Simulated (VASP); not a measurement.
A 63-atom supercell of Si (diamond) holds Sb on the Si site with a neighbouring Si vacancy in charge state +0. It is relaxed twice with PBE, and HSE06 energies are then computed at the fixed PBE positions, with the total moment held at 1 and at 3 μB. The numbers are results of HSE06 screened hybrid, VASP's PBE PAW potentials (set 64) (plane waves; VASP), not measurements. Numerical set-up: PREC = Normal, LREAL = Auto, ISYM = 0, EDIFF = 1E-5, 400 eV cut-off, 1×1×1 Γ-centred mesh, Gaussian smearing of 0.050 eV, potentials Si Sb.

The supercell is sampled at Γ alone, which is coarse: total energies, pressure and levels can be off, energies of defects by several tenths of an eV.

Problem. Which spin state lies lower, and by how much?

Solution. In this set-up the state with 1 μB lies lower, by 0.12 eV. That is less than the error that sampling at Γ alone can bring, so these runs settle neither the order of the two states nor the size of the splitting.

The cell is a supercell with a defect, built from Si (diamond). The cell's shape and the atomic positions come from PBE relaxations; under HSE06, forces of about 0.6 eV/Å remain on some atoms.
